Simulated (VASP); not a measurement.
Output of a VASP run:

### OSZICAR
```
       N       E                     dE             d eps       ncg     rms          rms(c)
DAV:   1    -0.201292762013E+02   -0.20129E+02   -0.56828E-03  1184   0.126E+00    0.455E-03
DAV:   2    -0.201292744522E+02    0.17491E-05   -0.35952E-07   840   0.717E-03    0.240E-03
DAV:   3    -0.201292761434E+02   -0.16912E-05   -0.34072E-07   616   0.455E-03    0.100E-03
DAV:   4    -0.201292763057E+02   -0.16236E-06   -0.25282E-07   592   0.482E-03
   1 F= -.20129276E+02 E0= -.20129764E+02  d E =0.146289E-02
```

**OUTCAR**
```
------------------------ aborting loop because EDIFF is reached ----------------------------------------
  FORCE on cell =-STRESS in cart. coord.  units (eV):
  Direction    XX          YY          ZZ          XY          YZ          ZX
  --------------------------------------------------------------------------------------
  Total       -0.0272339     -0.0272339     -0.0418315      0.0000000      0.0000000      0.0000000
  in kB       -0.2308391     -0.2308391     -0.3545708      0.0000000      0.0000000      0.0000000
  external PRESSURE =      -0.2720830 kB  Pullay stress =       0.0000000 kB
  volume of cell :      189.02
      direct lattice vectors                 reciprocal lattice vectors
     3.428806273  0.000000000  0.000000000     0.291646690  0.168382291  0.000000000
    -1.714403137  2.969433406  0.000000000     0.000000000  0.336764582  0.000000000
     0.000000000  0.000000000 18.564986476     0.000000000  0.000000000  0.053864839
  FREE ENERGIE OF THE ION-ELECTRON SYSTEM (eV)
  ---------------------------------------------------
  free  energy   TOTEN  =       -20.1292763057 eV

  energy  without entropy=      -20.1307391988  energy(sigma->0) =      -20.12976394

 total charge

# of ion       s       p       d       tot
------------------------------------------
    1        1.478   2.371   0.038   3.887
    2        1.478   2.371   0.038   3.887
    3        2.190   6.183   1.908  10.280
--------------------------------------------------
tot          5.145  10.925   1.984  18.055
```
(Selected blocks of OUTCAR.)

POSCAR:
```
TiSe2 monolayer
1
    3.4288062734    -0.0000000000    -0.0000000000
   -1.7144031367     2.9694334063     0.0000000000
   -0.0000000000     0.0000000000    18.5649864760
Se Ti
2 1
Direct
  0.6666670000   0.3333330000   0.4167592053
  0.3333330000   0.6666670000   0.5832407947
  0.0000000000   0.0000000000   0.5000000000
```

Question: Write an INCAR and KPOINTS that could have produced this output.

Answer: This is not unique; one that fits is the input of the run itself, LDA (Ceperley-Alder, Perdew-Zunger), plane waves, VASP's LDA PAW potentials (set 64).

INCAR:
```
SYSTEM = TiSe2 monolayer
PREC = Normal
ENCUT = 400
EDIFF = 1E-6
NELM = 100
ALGO = Normal
LREAL = .FALSE.
LASPH = .TRUE.
ISMEAR = 1
SIGMA = 0.1
LMAXMIX = 4
LWAVE = .FALSE.
LCHARG = .FALSE.
NELMIN = 4
LVHAR = .TRUE.
LORBIT = 11
```

### KPOINTS
```
Automatic mesh
0
Gamma
18 18 1
0 0 0
```

POTCAR, in this order: Se Ti_sv (LDA.64 set). Program: vasp_std. Read from the step before: WAVECAR.

The cell is a sheet with vacuum, built from TiSe2 (1T layered).
